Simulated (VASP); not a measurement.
Method: LDA (Ceperley-Alder, Perdew-Zunger), VASP's LDA PAW potentials (set 64) (plane waves; VASP).

A VASP calculation is set up with these files.

**INCAR**
```
ALGO = Normal
EDIFF = 1E-6
EDIFFG = -0.01
ENCUT = 520
IBRION = 2
ISIF = 3
ISMEAR = 1
LASPH = .TRUE.
LCHARG = .FALSE.
LMAXMIX = 4
LREAL = .FALSE.
LWAVE = .FALSE.
NELM = 100
NSW = 60
PREC = Accurate
SIGMA = 0.1
SYSTEM = Sn
```

### KPOINTS
```
Automatic mesh
0
Gamma
9 9 9
0 0 0
```

File POSCAR:
```
Sn
1
   -0.0000000000     3.2382291178     3.2382291178
    3.2382291178     0.0000000000     3.2382291178
    3.2382291178     3.2382291178     0.0000000000
Sn
2
Direct
  0.0000000000   0.0000000000   0.0000000000
  0.2500000000   0.2500000000   0.2500000000
```

POTCAR, in this order: Sn_d (LDA.64 set). Program: vasp_std.

Output of the run:

File OSZICAR:
```
       N       E                     dE             d eps       ncg     rms          rms(c)
DAV:   1     0.207171925609E+03    0.20717E+03   -0.15037E+04  1260   0.222E+03
DAV:   2     0.108523007618E+02   -0.19632E+03   -0.19433E+03  1262   0.449E+02
DAV:   3    -0.844028716138E+01   -0.19293E+02   -0.19216E+02  1432   0.147E+02
DAV:   4    -0.904153944274E+01   -0.60125E+00   -0.60067E+00  1398   0.287E+01
DAV:   5    -0.906685376336E+01   -0.25314E-01   -0.25313E-01  1724   0.540E+00    0.335E+00
DAV:   6    -0.898034574500E+01    0.86508E-01   -0.45421E-02  1402   0.261E+00    0.190E+00
DAV:   7    -0.893668522069E+01    0.43661E-01   -0.75766E-02  1304   0.253E+00    0.150E-01
DAV:   8    -0.893723156899E+01   -0.54635E-03   -0.48836E-03  1422   0.873E-01    0.663E-02
DAV:   9    -0.893733266852E+01   -0.10110E-03   -0.17965E-04  1622   0.114E-01    0.222E-02
DAV:  10    -0.893732860656E+01    0.40620E-05   -0.27618E-05  1618   0.672E-02    0.619E-03
DAV:  11    -0.893732911322E+01   -0.50666E-06   -0.13510E-06   994   0.941E-03
   1 F= -.89373291E+01 E0= -.89373000E+01  d E =-.893733E+01
```

File OUTCAR:
```
------------------------ aborting loop because EDIFF is reached ----------------------------------------
  FORCE on cell =-STRESS in cart. coord.  units (eV):
  Direction    XX          YY          ZZ          XY          YZ          ZX
  --------------------------------------------------------------------------------------
  Total       -0.0192274     -0.0192274     -0.0192274     -0.0000000     -0.0000000      0.0000000
  in kB       -0.4536045     -0.4536045     -0.4536045     -0.0000000     -0.0000000      0.0000000
  external PRESSURE =      -0.4536045 kB  Pullay stress =       0.0000000 kB
  volume of cell :       67.91
      direct lattice vectors                 reciprocal lattice vectors
     0.000000000  3.238229118  3.238229118    -0.154405381  0.154405381  0.154405381
     3.238229118  0.000000000  3.238229118     0.154405381 -0.154405381  0.154405381
     3.238229118  3.238229118  0.000000000     0.154405381  0.154405381 -0.154405381
 POSITION                                       TOTAL-FORCE (eV/Angst)
 -----------------------------------------------------------------------------------
      0.00000      0.00000      0.00000        -0.000000     -0.000000     -0.000000
      1.61911      1.61911      1.61911         0.000000      0.000000      0.000000
 -----------------------------------------------------------------------------------
    total drift:                                0.000000      0.000000      0.000000
  FREE ENERGIE OF THE ION-ELECTRON SYSTEM (eV)
  ---------------------------------------------------
  free  energy   TOTEN  =        -8.9373291132 eV

  energy  without entropy=       -8.9372418620  energy(sigma->0) =       -8.93730003

 reached required accuracy - stopping structural energy minimisation
```
(Selected blocks of OUTCAR.)

The compound is Sn in the diamond structure, grey tin, stable below 13 °C. It was relaxed first. The start is the result of an earlier pass.
